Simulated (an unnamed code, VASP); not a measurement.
## BAs in two plane-wave programs

Wanted: the spread between two codes on one cell, functional and k mesh. The cell is taken from a series of runs on this material, whose earlier steps may have relaxed, scaled, displaced or heated it; both programs get it as it stands.

Calculated with the unnamed code; plane waves, with VASP 6.6.1 beside it; HSE06.

**1. The starting structure**

The cell holds 4 atoms: 2 B and 2 As. Cell: a = 3.372 Å, b = 3.372 Å, c = 31.500 Å, α = 90.0°, β = 90.0°, γ = 120.0°. Vacuum lies along c.

**2. The unnamed code: G0W0 gap, HSE06**

The unnamed code runs on its PAW soft_1 files.

Quasiparticle shifts depend on high empty states and on the cores, so they are the hardest test of two PAW sets.

Input file input.yaml:

```yaml
crystal:
  lattice:
    - [3.3716398005, 0.0, 0.0]
    - [-1.6858199002, 2.9199257196, 0.0]
    - [0.0, 0.0, 31.5]
  atoms:
    - { symbol: B, position: [0.3333333333, 0.6666666667, 0.4338538402] }
    - { symbol: As, position: [0.6666666667, 0.3333333333, 0.4341717856] }
    - { symbol: B, position: [0.3333333333, 0.6666666667, 0.5661461598] }
    - { symbol: As, position: [0.6666666667, 0.3333333333, 0.5658282144] }
  periodic: [true, true, false]
kpoints:
  mp_grid: { grid: [3, 3, 1] }
hamiltonian:
  xc: hse06
  pseudopotentials: { kind: paw, paw: { folder: soft_1 } }
scf:
  occupations: { method: fixed }
gw:
  n_empty_bands: 264
  ecut_chi: 52
  qp_bands: [v2, c2]
  qp_kpoints: band_edges
  screening: { model: contour_deformation }
```

Command:

```
$ dft run input.yaml --threads 4 --pin off --max-ram 17510MiB --backend cpu --events-out ev --progress --plain --runs-dir out
```

Numbers of over 12 decimals in the logs are rounded to 6 here.

The program printed:

```text
exact exchange: scf.exx.singularity resolves to wigner_seitz, which cuts the screened interaction at the faces of the exchange supercell's Wigner-Seitz cell, so that each pair interacts once, at the shortest of its separations (the periodic images that this leaves out come, for a point-like exchange hole, to about 0.006 eV on a filled level). The cut falls within the interaction's reach, and what an exchange supercel [...]
Engine: dft, aarch64-unknown-linux-gnu
Pseudopotentials: kind: paw
Pseudopotential: B, paw, valence charge 3, recommended cutoff 420 eV (normal), soft_1/B.paw
Pseudopotential: As, paw, valence charge 15, recommended cutoff 420 eV (normal), soft_1/As.paw
Functional definition: HSE06
  parameter a = 0.25
  parameter omega = 0.11/bohr
  exchange = pbe_x - a*pbe_x_sr(omega) + a*exact_x_sr(omega)
  correlation = pbe_c
davidson cushion auto → on  (no smearing: the cushion is to keep the highest requested band from converging to the state above it; pin scf.eigensolver.cushion to override)
Crystal: 4 atoms, lattice volume = 310.116 Å³
Basis set: ecut = 420 eV, 6141 PW (Γ)
Bands: 22, of which v1, the nominal top of the filled ones, is band 18 counted from 1 (17 counted from 0)
Symmetry: 12 space group operations
Space group: P-6m2 (ITA 187), of the structure as read, at distance tolerance 6.8e-5 Å
k-points: 3 of 9 (time reversal used)
Non-local potential: B, projectors of the file, l = 0: 2, l = 1: 2, l = 2: 1
Non-local potential: As, projectors of the file, l = 0: 2, l = 1: 2, l = 2: 3, l = 3: 1
PAW form: soft (Blöchl's): semilocal exchange-correlation on the pseudo side does not see the compensation charge
PAW frozen core: B, regenerated for the run's functional, and the local potential with it (the file was generated under x = pbe(κ = 0.804, μ = 0.219515), c = pbe(β = 0.066725))
PAW frozen core: As, regenerated for the run's functional, and the local potential with it (the file was generated under x = pbe(κ = 0.804, μ = 0.219515), c = pbe(β = 0.066725))
PAW one-centre angular grid: B, 110 points (default); XC on 64 Gauss nodes
PAW one-centre angular grid: As, 590 points (default); XC on 64 Gauss nodes
Initial density: superposition of atomic densities (neutral atoms: chi_scale 0, normalization atom)
Initial wavefunctions: pseudopotential atomic-orbital guess
Functional: x = pbe(κ = 0.804, μ = 0.219515), c = pbe(β = 0.066725), warm-up for x = pbe(κ = 0.804, μ = 0.219515) + 0.25 (exact − pbe) at short range (hse, ω = 0.207870 Å⁻¹), c = pbe(β = 0.066725); HSE06 as pw.x's `hse` composes it (authors' and Libxc's form: `xc: wpbeh`)
iter 1 solved again at ethr=1.27e-2 eV; its pass at ethr=1.00e-1 eV (dr2=4.58e0 eV) is discarded
SCF iter   1: F=—  HF=-10023.310573 eV  |F-HF|=—  |Δ(HF+E_count)|=         —  Δρ=3.34e-2  dr2=4.66e0  ethr=1.27e-2  ⟨swp⟩=3.0  Hψ=370  notcnv=0
preconditioner: auto → none  [insulator: Δε(μ)=0.352 eV  Ē_g=9.514 eV  n_scr=18 (ndim 8)  ℏωp=8.4 eV  f_vac=0.721]
SCF iter   2: F=—  HF=-10022.190187 eV  |F-HF|=—  |Δ(HF+E_count)|=    1.12e0  Δρ=1.73e-2  dr2=1.06e0  ethr=1.27e-2  ⟨swp⟩=5.0  Hψ=178  notcnv=0
SCF iter   3: F=—  HF=-10021.923392 eV  |F-HF|=—  |Δ(HF+E_count)|=   2.67e-1  Δρ=7.94e-3  dr2=1.39e-1  ethr=2.95e-3  ⟨swp⟩=3.3  Hψ=162  notcnv=0
SCF iter   4: F=—  HF=-10021.957510 eV  |F-HF|=—  |Δ(HF+E_count)|=   3.41e-2  Δρ=8.95e-3  dr2=3.66e-1  ethr=3.86e-4  ⟨swp⟩=4.3  Hψ=190  notcnv=0  defer=3  recentre
SCF iter   5: F=—  HF=-10021.922892 eV  |F-HF|=—  |Δ(HF+E_count)|=   3.46e-2  Δρ=4.14e-3  dr2=5.01e-2  ethr=3.86e-4  ⟨swp⟩=5.3  Hψ=180  notcnv=0  defer=1
SCF iter   6: F=—  HF=-10021.920901 eV  |F-HF|=—  |Δ(HF+E_count)|=   1.99e-3  Δρ=2.45e-3  dr2=2.45e-2  ethr=1.39e-4  ⟨swp⟩=3.0  Hψ=153  notcnv=0  defer=1
SCF iter   7: F=—  HF=-10021.917163 eV  |F-HF|=—  |Δ(HF+E_count)|=   3.74e-3  Δρ=1.46e-3  dr2=9.23e-3  ethr=6.80e-5  ⟨swp⟩=2.3  Hψ=148  notcnv=0  defer=1
[...]
SCF iter  92: F=—  HF=-10021.915338 eV  |F-HF|=—  |Δ(HF+E_count)|=   2.26e-6  Δρ=2.65e-4  dr2=3.13e-4  ethr=7.32e-7  ⟨swp⟩=2.0  Hψ=147  notcnv=0
SCF iter  93: F=—  HF=-10021.915338 eV  |F-HF|=—  |Δ(HF+E_count)|=   1.78e-7  Δρ=2.65e-4  dr2=3.14e-4  ethr=7.32e-7  ⟨swp⟩=2.0  Hψ=147  notcnv=0
[...]
SCF 1 was ended open after 100 iterations (unconverged): F = -10021.915155 eV  dr2 = 2.93e-4
  greatest PAW one-centre occupation: 0.999 electrons in one spin orbital (limit 2), on the As atom at site 3 (counted from 0), in its partial waves of l = 2
the semilocal warm-up stalled or reached its iteration limit unconverged, and the exchange loop starts from its last state
Initial density: handed on by an earlier stage of this run
Initial wavefunctions: those handed on with the density
Functional: x = pbe(κ = 0.804, μ = 0.219515) + 0.25 (exact − pbe) at short range (hse, ω = 0.207870 Å⁻¹), c = pbe(β = 0.066725); HSE06 as pw.x's `hse` composes it (authors' and Libxc's form: `xc: wpbeh`)
Exchange kernel: α = 0.2500, screened, ω = 0.2079 Å⁻¹, Wigner–Seitz truncation, v(0) = 932.2799 eV·Å³, q-mesh 3×3×1, nearest image of the exchange supercell L = 10.11 Å, pair-density grid 15×15×135, without the augmentation charges, whose exchange is taken in its separable form by FFT convolution over the k-point mesh (sized by the pseudopotential files, 20×20×216 at the most)
Frozen-core exchange: fock
[...]
preconditioner: auto → none  [insulator: Δε(μ)=0.602 eV  Ē_g=10.736 eV  n_scr=18 (ndim 8)  ℏωp=8.4 eV  f_vac=0.731]
[...]
SCF iter   4: F=—  HF=-10024.525372 eV  |F-HF|=—  |Δ(HF+E_count)|=   2.67e-4  Δρ=3.63e-4  dr2=1.89e-4  ethr=2.50e-6  ⟨swp⟩=2.3  Hψ=148  notcnv=0
iter 5 solved again at ethr=1.31e-8 eV; its pass at ethr=4.38e-7 eV (dr2=4.71e-6 eV) is discarded
SCF iter   5: F=—  HF=-10024.525346 eV  |F-HF|=—  |Δ(HF+E_count)|=   2.61e-5  Δρ=2.93e-5  dr2=3.93e-5  ethr=1.31e-8  ⟨swp⟩=4.0  Hψ=392  notcnv=0
SCF iter   6: F=—  HF=-10024.525559 eV  |F-HF|=—  |Δ(HF+E_count)|=   2.13e-4  Δρ=7.52e-5  dr2=2.75e-5  ethr=1.31e-8  ⟨swp⟩=4.7  Hψ=273  notcnv=0  defer=1
SCF iter   7: F=-10024.525549 eV  HF=-10024.525550 eV  |F-HF|=2.53e-7  |Δ(HF+E_count)|=   9.12e-6  Δρ=7.97e-6  dr2=1.69e-6  ethr=1.31e-8  ⟨swp⟩=4.0  Hψ=193  notcnv=0
SCF 2 stopped early in 7 iterations: F = -10024.525549 eV  dr2 = 1.69e-6
hybrid outer 1: dexx = +1.127e-2 eV, tail = 6.85e-5 eV
Exchange kernel: α = 0.2500, screened, ω = 0.2079 Å⁻¹, Wigner–Seitz truncation, v(0) = 932.2799 eV·Å³, q-mesh 3×3×1, nearest image of the exchange supercell L = 10.11 Å, pair-density grid 15×15×135, without the augmentation charges, whose exchange is taken in its separable form by FFT convolution over the k-point mesh (sized by the pseudopotential files, 20×20×216 at the most)
Frozen-core exchange: fock
SCF iter   1: F=—  HF=-10024.525979 eV  |F-HF|=—  |Δ(HF+E_count)|=         —  Δρ=2.30e-5  dr2=1.24e-6  ethr=9.52e-7  ⟨swp⟩=2.3  Hψ=148  notcnv=0
preconditioner: auto → none  [insulator: Δε(μ)=0.547 eV  Ē_g=10.742 eV  n_scr=18 (ndim 8)  ℏωp=8.4 eV  f_vac=0.731]
iter 2 solved again at ethr=2.77e-10 eV; its pass at ethr=3.11e-9 eV (dr2=9.98e-8 eV) is discarded
SCF iter   2: F=—  HF=-10024.525980 eV  |F-HF|=—  |Δ(HF+E_count)|=   1.52e-6  Δρ=8.46e-6  dr2=2.01e-7  ethr=2.77e-10  ⟨swp⟩=3.0  Hψ=423  notcnv=0  defer=1
SCF iter   3: F=—  HF=-10024.525981 eV  |F-HF|=—  |Δ(HF+E_count)|=   4.32e-7  Δρ=6.24e-6  dr2=1.24e-7  ethr=2.77e-10  ⟨swp⟩=4.3  Hψ=228  notcnv=0
SCF iter   4: F=-10024.525981 eV  HF=-10024.525981 eV  |F-HF|=2.65e-9  |Δ(HF+E_count)|=   1.79e-8  Δρ=2.08e-6  dr2=8.66e-9  ethr=2.58e-10  ⟨swp⟩=3.3  Hψ=171  notcnv=0
SCF 3 converged in 4 iterations: F = -10024.525981 eV  dr2 = 8.66e-9
  greatest PAW one-centre occupation: 0.999 electrons in one spin orbital (limit 2), on the As atom at site 1 (counted from 0), in its partial waves of l = 2
hybrid outer 2: dexx = +6.965e-7 eV, tail = 3.62e-8 eV, Δε = 2.64e-3 eV (about 1.09e-4 eV left of the loop's levels)
NSCF: frozen V_eff on 3 k-points
Exchange-term sweep: 0 of 3 (spin, k) points
Exchange-term sweep: 1 of 3 (spin, k) points
Exchange-term sweep: 2 of 3 (spin, k) points
Exchange-term sweep: 3 of 3 (spin, k) points
G₀W₀ screening: q 1/3
[... further progress lines ...]
NSCF: frozen V_eff on 1 k-points
hybrid SCF converged: 2 outer / 11 inner (+100 warm-up), last move |dexx| = 6.97e-7 eV, tail = 3.62e-8 eV
Stability not checked: this state was not tested for a lower state beside it, because the functional holds exact exchange (a hybrid, or Hartree-Fock), whose exchange loop this test does not read (fock_operator; see scf.lower_state_search)
Free energy (F): -10024.525981 eV
Frozen-core exchange: fock
Harris-Foulkes:  -10024.525981 eV  (|F-HF|=2.65e-9)
Internal energy: -10024.525981 eV  (E = F + TS)
E sigma→0 (E₀):  -10024.525981 eV
Fermi energy:    -4.861114 eV
--- Per-component energies (eV) ---
  E_band       = -1076.059286
  E_kinetic    = 289.204756
  E_local      = -69728.418746  (includes V_loc(G=0)·N_el)
  E_nonlocal   = -772.050292
  E_hartree    = 34840.360988
  E_xc         = -165.746302
  E_vxc        = -178.455052  (∫ρ·V_xc dr)
  E_exx        = -132.788521  (= α·E_x^exact, valence–valence)
  E_paw        = -4089.005737  (= ΣΔE_a)
  E_vpaw       = -101.488680  (= ΣTr[D̂ρ^β])
  E_aug_tail   = 0.000001  (compensation charges beyond the density's cutoff)
  E_ewald      = 29735.463458
  E_core_change = -1.545586  (= ΣΔE_core)
  E_smearing   = -0.000000  (= −TS)
  E_closure    = 0.000000  (closes the sum)
  Σ components = -10024.525981   (vs F -10024.525981, Δ=7.28e-12)
--- Band table (eV) ---
  k-point 0: bands = [... 14 lower, -7.2144, -7.2144, -7.1844, -7.1844, -1.2061, -0.5436]
  k-point 1: bands = [... 14 lower, -9.0280, -8.9900, -8.2136, -7.4056, -1.7222, -1.5653]
  k-point 2: bands = [... 14 lower, -12.0266, -11.9576, -5.6628, -4.8611, -4.3146, -3.7187]
  the weakly bound empty levels are not read free of the cell's end (exact_exchange)
  guard bands above this table: 2 of the run's 22 bands. The solve was not asked for them (output.publish_guard_bands: true or output.eigenvalues: true publishes all)
--- G₀W₀: contour deformation, 7 samples at zero and on the imaginary axis and 1 off it, 9 q-points, 264 empty bands' worth ---
  eigenvalues of the whole cell's RPA ε∞ on this k-mesh (on a slab, of 1 + 4πα/V) = 1.1598, 15.9157, 15.9157; static W/v taken at q = 0 is 0.246693
  gw.qp_kpoints: band_edges: 2 of 3 stored k-points solved, in 1 pass; an edge of the gap read off the rows below is read off those points alone
    valence top: of the k-points left out ik 1 came nearest to being solved in a further pass, in band 18 (counted from 1, as in the quasiparticle table): it holds the edge there only if its correction is more favourable than any solved in that band by at least 2.353 eV; those differ by 0.192 eV
    conduction bottom: of the k-points left out ik 1 came nearest to being solved in a further pass, in band 19 (counted from 1, as in the quasiparticle table): it holds the edge there only if its correction is more favourable than any solved in that band by at least 2.213 eV; those differ by 0.379 eV
    ik  band        ε_KS         Σx   Σc(E_QP)       V_xc       Z   E_QP_lin       E_QP  E_QP is
     0    17     -7.1844   -18.2087     2.7098   -15.9752  0.6762    -6.7202    -6.7080  root
     0    18     -7.1844   -18.2087     2.7098   -15.9752  0.6762    -6.7202    -6.7080  root
     0    19     -1.2061    -2.4971    -2.7689    -4.8952  0.7573    -1.5707    -1.5770  root
     0    20     -0.5436    -1.6071    -2.1570    -3.4994  0.7672    -0.8046    -0.8083  root
     2    17     -5.6628   -14.2608     1.7376   -12.7112  0.6625    -5.4777    -5.4749  root
     2    18     -4.8611   -14.5751     1.4325   -13.4271  0.6970    -4.5804    -4.5766  root
     2    19     -4.3146    -6.4669    -3.7718   -10.2469  0.6881    -4.3064    -4.3064  root
     2    20     -3.7187    -6.6865    -4.0249   -10.7332  0.6649    -3.6968    -3.6969  root
```

Wall time 1.7 min (4 threads of Arm Neoverse V1, shared host); peak memory 1.5 GiB.

(Continued in part 2 of 2.)

[Lines on the potential files, build, host, timing and source positions are cut from VASP's logs without a mark.]

[Logs are printed without paths, hosts, clocks, repeated set-up lines and the standing remarks that a program may print on its own settings, such as how far it seeks lower states.]

[Hosts, paths, dates, database ids (printed as entryN), source tags and the programs' standing remarks are cut or masked in the printed files.]

[VASP runs that did not converge can be left out without a line of their own.]
